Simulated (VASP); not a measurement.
OSZICAR of a VASP run on Na$_{2}$S (antifluorite):

**OSZICAR**
```
       N       E                     dE             d eps       ncg     rms          rms(c)
DAV:   1     0.149279066125E+03    0.14928E+03   -0.10694E+04   560   0.146E+03
DAV:   2     0.175485061327E+01   -0.14752E+03   -0.14510E+03   584   0.367E+02
DAV:   3    -0.101164385716E+02   -0.11871E+02   -0.11823E+02   698   0.103E+02
DAV:   4    -0.103306820758E+02   -0.21424E+00   -0.21404E+00   638   0.153E+01
DAV:   5    -0.103351185057E+02   -0.44364E-02   -0.44362E-02   736   0.219E+00    0.402E+00
DAV:   6    -0.948760425802E+01    0.84751E+00   -0.18614E+00   588   0.619E+00    0.335E+00
DAV:   7    -0.944168650610E+01    0.45918E-01   -0.26794E-01   614   0.263E+00    0.220E+00
DAV:   8    -0.946281661231E+01   -0.21130E-01   -0.28328E-02   578   0.147E+00    0.672E-01
DAV:   9    -0.946290829245E+01   -0.91680E-04   -0.99601E-04   740   0.256E-01    0.448E-01
DAV:  10    -0.946646165173E+01   -0.35534E-02   -0.64947E-03   578   0.454E-01    0.108E-01
DAV:  11    -0.946677541192E+01   -0.31376E-03   -0.55123E-04   584   0.152E-01    0.159E-02
DAV:  12    -0.946681597565E+01   -0.40564E-04   -0.17152E-04   584   0.681E-02    0.148E-02
DAV:  13    -0.946682207900E+01   -0.61033E-05   -0.19441E-05   584   0.284E-02    0.130E-02
DAV:  14    -0.946682226533E+01   -0.18633E-06   -0.16926E-06   704   0.119E-02    0.354E-03
DAV:  15    -0.946682242696E+01   -0.16164E-06   -0.10519E-06   584   0.422E-03    0.696E-04
DAV:  16    -0.946682247681E+01   -0.49845E-07   -0.45296E-08   436   0.145E-03
   1 F= -.94668225E+01 E0= -.94668225E+01  d E =0.000000E+00
```

Question: Which electronic solver shows in the log?

Answer: It is blocked Davidson (ALGO = Normal, or the opening steps of other solvers). The INCAR had ALGO = Normal.

Question: Can the final energy be trusted as converged?

Answer: The run converged. It stopped with EDIFF = 1E-7, NELM = 100 (revPBE GGA, plane waves, VASP's PBE PAW potentials (set 64)).

The compound is Na2S in the antifluorite structure. It was relaxed first, which changed the volume by +6 %.
